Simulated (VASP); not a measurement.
Computed with PBEsol GGA, VASP's PBE PAW potentials (set 64) (plane waves; VASP).

A VASP calculation is set up with these files.

**KPOINTS**
```
Automatic mesh
0
Gamma
6 6 6
0 0 0
```

INCAR:
```
ALGO = Normal
EDIFF = 1E-6
ENCUT = 300
GGA = PS
ISIF = 2
ISMEAR = 0
ISPIN = 2
LASPH = .TRUE.
LCHARG = .FALSE.
LMAXMIX = 4
LORBIT = 11
LREAL = .FALSE.
LWAVE = .FALSE.
NELM = 100
PREC = Accurate
SIGMA = 0.272
SYSTEM = ZrNi5
```

File POSCAR:
```
ZrNi5
1
    0.0000000000     3.1811220000     3.1811220000
    3.1811220000     0.0000000000     3.1811220000
    3.1811220000     3.1811220000     0.0000000000
Zr Ni
1 5
Direct
  0.0000000000   0.0000000000   0.0000000000
  0.2500000000   0.2500000000   0.2500000000
  0.6234700000   0.6234700000   0.6234700000
  0.1295900000   0.6234700000   0.6234700000
  0.6234700000   0.6234700000   0.1295900000
  0.6234700000   0.1295900000   0.6234700000
```

POTCAR, in this order: Zr_sv Ni (PBE.64 set). Program: vasp_std. The INCAR's line for the spin-polarised start is left out here.

The resulting files:

OUTCAR:
```
 ion  position               nearest neighbor table
   1  0.000  0.000  0.000-   5 2.64   5 2.64   4 2.64   6 2.64   4 2.64   6 2.64   3 2.64   3 2.64
                             3 2.64   4 2.64   5 2.64   6 2.64   2 2.75   2 2.75   2 2.75   2 2.75
   2  0.250  0.250  0.250-   4 2.63   5 2.63   6 2.63   3 2.63   3 2.63   3 2.63   4 2.63   6 2.63
                             5 2.63   4 2.63   5 2.63   6 2.63   1 2.75   1 2.75   1 2.75   1 2.75
   3  0.623  0.623  0.623-   4 2.22   5 2.22   6 2.22   4 2.28   6 2.28   5 2.28   2 2.63   2 2.63
                             2 2.63   1 2.64   1 2.64   1 2.64
   4  0.130  0.623  0.623-   3 2.22   5 2.22   6 2.22   6 2.28   5 2.28   3 2.28   2 2.63   2 2.63
                             2 2.63   1 2.64   1 2.64   1 2.64
   5  0.623  0.623  0.130-   3 2.22   4 2.22   6 2.22   6 2.28   4 2.28   3 2.28   2 2.63   2 2.63
                             2 2.63   1 2.64   1 2.64   1 2.64
   6  0.623  0.130  0.623-   3 2.22   4 2.22   5 2.22   4 2.28   5 2.28   3 2.28   2 2.63   2 2.63
                             2 2.63   1 2.64   1 2.64   1 2.64
  LATTYP: Found a face centered cubic cell.
 ALAT       =     6.3622440000
 Subroutine PRICEL returns:
 Original cell was already a primitive cell.
 Subroutine GETGRP returns: Found 24 space group operations
The static configuration has the point symmetry T_d .
The dynamic configuration has the point symmetry T_d .
The overall configuration has the point symmetry T_d .
 Subroutine INISYM returns: Found 24 space group operations
 Subroutine IBZKPT returns following result:
 Found     16 irreducible k-points:

 Following reciprocal coordinates:
            Coordinates               Weight
  0.000000  0.000000  0.000000      1.000000
  0.166667  0.000000  0.000000      8.000000
  0.333333  0.000000  0.000000      8.000000
  0.500000  0.000000  0.000000      4.000000
  0.166667  0.166667  0.000000      6.000000
  0.333333  0.166667  0.000000     24.000000
  0.500000  0.166667  0.000000     24.000000
 -0.333333  0.166667  0.000000     24.000000
 -0.166667  0.166667  0.000000     12.000000
  0.333333  0.333333  0.000000      6.000000
  0.500000  0.333333  0.000000     24.000000
 -0.333333  0.333333  0.000000     12.000000
  0.500000  0.500000  0.000000      3.000000
  0.500000  0.333333  0.166667     24.000000
 -0.333333  0.333333  0.166667     24.000000
 -0.333333  0.500000  0.166667     12.000000
   k-points           NKPTS =     16   k-points in BZ     NKDIM =     16   number of bands    NBANDS=     38
   number of dos      NEDOS =    301   number of ions     NIONS =      6
   total plane-waves  NPLWV =  21952
   dimension x,y,z NGX =    28 NGY =   28 NGZ =   28
   dimension x,y,z NGXF=    56 NGYF=   56 NGZF=   56
   ions per type =               1   5
   PREC   = accura    normal or accurate (medium, high low for compatibility)
   ISTART =      0    job   : 0-new  1-cont  2-samecut
   ICHARG =      2    charge: 1-file 2-atom 10-const
   ISPIN  =      2    spin polarized calculation?
   LNONCOLLINEAR =      F non collinear calculations
   LSORBIT =      F    spin-orbit coupling
   INIWAV =      1    electr: 0-lowe 1-rand  2-diag
   ENCUT  =  300.0 eV  22.05 Ry    4.70 a.u.   6.35  6.35  6.35*2*pi/ulx,y,z
   NELM   =    100;   NELMIN=  2; NELMDL= -5     # of ELM steps
   EDIFF  = 0.1E-05   stopping-criterion for ELM
   LREAL  =      F    real-space projection
   NLSPLINE    = F    spline interpolate recip. space projectors
   LMAXMIX     =    4 max onsite mixed and CHGCAR
   VOSKOWN=      0    Vosko Wilk Nusair interpolation
   EDIFFG = 0.1E-04   stopping-criterion for IOM
   NSW    =      0    number of steps for IOM
   NBLOCK =      1;   KBLOCK =      1    inner block; outer block
   IBRION =     -1    ionic relax: 0-MD 1-quasi-New 2-CG
   NFREE  =      0    steps in history (QN), initial steepest desc. (CG)
   ISIF   =      2    stress and relaxation
   ISYM   =      2    0-nonsym 1-usesym 2-fastsym
   TEIN   =    0.0    initial temperature
   TEBEG  =    0.0;   TEEND  =   0.0 temperature during run
   SMASS  =  -3.00    Nose mass-parameter (am)
   PSTRESS=    0.0 pullay stress
   NELECT =      62.0000    total number of electrons
...
```

**OSZICAR**
```
       N       E                     dE             d eps       ncg     rms          rms(c)
DAV:   1     0.430317309158E+03    0.43032E+03   -0.19911E+04  2432   0.154E+03
DAV:   2    -0.128728403903E+02   -0.44319E+03   -0.42614E+03  2444   0.383E+02
DAV:   3    -0.462303639163E+02   -0.33358E+02   -0.31532E+02  2626   0.130E+02
DAV:   4    -0.479949562929E+02   -0.17646E+01   -0.17504E+01  3830   0.243E+01
DAV:   5    -0.480305503219E+02   -0.35594E-01   -0.35583E-01  3018   0.334E+00    0.372E+01
DAV:   6    -0.518940120668E+02   -0.38635E+01   -0.11643E+02  2750   0.147E+02    0.333E+01
DAV:   7    -0.412503275012E+02    0.10644E+02   -0.36212E+01  2924   0.818E+01    0.992E+00
DAV:   8    -0.422643037205E+02   -0.10140E+01   -0.10824E+01  3694   0.432E+01    0.114E+01
DAV:   9    -0.415733133933E+02    0.69099E+00   -0.44104E+00  3168   0.493E+01    0.831E+00
DAV:  10    -0.413717568539E+02    0.20156E+00   -0.27821E+00  3272   0.208E+01    0.369E+00
DAV:  11    -0.413130662559E+02    0.58691E-01   -0.20888E-01  3430   0.686E+00    0.197E+00
DAV:  12    -0.412926510748E+02    0.20415E-01   -0.86912E-02  3766   0.449E+00    0.453E-01
DAV:  13    -0.412936079612E+02   -0.95689E-03   -0.19723E-02  2654   0.178E+00    0.215E-01
DAV:  14    -0.412934688155E+02    0.13915E-03   -0.20232E-03  2846   0.571E-01    0.123E-01
DAV:  15    -0.412935018926E+02   -0.33077E-04   -0.30190E-04  3646   0.170E-01    0.558E-02
DAV:  16    -0.412935105066E+02   -0.86140E-05   -0.26868E-05  2794   0.439E-02    0.411E-02
DAV:  17    -0.412935103827E+02    0.12399E-06   -0.48575E-05  3162   0.926E-02    0.151E-02
DAV:  18    -0.412935117091E+02   -0.13264E-05   -0.10322E-05  2798   0.344E-02    0.713E-03
DAV:  19    -0.412935122957E+02   -0.58662E-06   -0.14280E-06  1422   0.104E-02
   1 F= -.41293512E+02 E0= -.41182837E+02  d E =-.221351E+00  mag=    -0.0003
```

### OUTCAR
```
------------------------ aborting loop because EDIFF is reached ----------------------------------------
  FORCE on cell =-STRESS in cart. coord.  units (eV):
  Direction    XX          YY          ZZ          XY          YZ          ZX
  --------------------------------------------------------------------------------------
  Total       12.1655331     12.1655331     12.1655331      0.0000000      0.0000000      0.0000000
  in kB      302.7406608    302.7406608    302.7406608      0.0000000      0.0000000      0.0000000
  external PRESSURE =     302.7406608 kB  Pullay stress =       0.0000000 kB
  volume of cell :       64.38
      direct lattice vectors                 reciprocal lattice vectors
     0.000000000  3.181122000  3.181122000    -0.157177248  0.157177248  0.157177248
     3.181122000  0.000000000  3.181122000     0.157177248 -0.157177248  0.157177248
     3.181122000  3.181122000  0.000000000     0.157177248  0.157177248 -0.157177248
 POSITION                                       TOTAL-FORCE (eV/Angst)
 -----------------------------------------------------------------------------------
      0.00000      0.00000      0.00000         0.000000      0.000000     -0.000000
      1.59056      1.59056      1.59056         0.000000      0.000000     -0.000000
      3.96667      3.96667      3.96667         0.195715      0.195715      0.195715
      3.96667      2.39558      2.39558         0.195715     -0.195715     -0.195715
      2.39558      2.39558      3.96667        -0.195715     -0.195715      0.195715
      2.39558      3.96667      2.39558        -0.195715      0.195715     -0.195715
 -----------------------------------------------------------------------------------
    total drift:                               -0.000000     -0.000000     -0.000002
  FREE ENERGIE OF THE ION-ELECTRON SYSTEM (eV)
  ---------------------------------------------------
  free  energy   TOTEN  =       -41.2935122957 eV

  energy  without entropy=      -41.0721613675  energy(sigma->0) =      -41.18283683

 total charge

# of ion       s       p       d       tot
------------------------------------------
    1        2.228   6.021   1.763  10.013
    2        0.498   0.461   8.375   9.334
    3        0.633   0.683   8.436   9.752
    4        0.633   0.683   8.436   9.752
    5        0.633   0.683   8.436   9.752
    6        0.633   0.683   8.436   9.752
--------------------------------------------------
tot          5.259   9.213  43.880  58.353

 magnetization (x)

# of ion       s       p       d       tot
------------------------------------------
    1       -0.000  -0.000  -0.000  -0.000
    2        0.000  -0.000   0.001   0.001
    3        0.000  -0.000   0.000   0.000
    4        0.000  -0.000   0.000   0.000
    5        0.000  -0.000   0.000   0.000
    6        0.000  -0.000   0.000   0.000
--------------------------------------------------
tot         -0.000  -0.000   0.001   0.001
```
(Selected blocks of OUTCAR.)

At this cut-off the stress carries a Pulay error, which pulls relaxed volumes low. The run has a spin-polarised start.

The structure comes from a computed database's ZrNi5 entry (F-43m); how it stands against other phases isn't given here. The cell was not relaxed at this level, and its volume differs by -5.9 % from the start's.
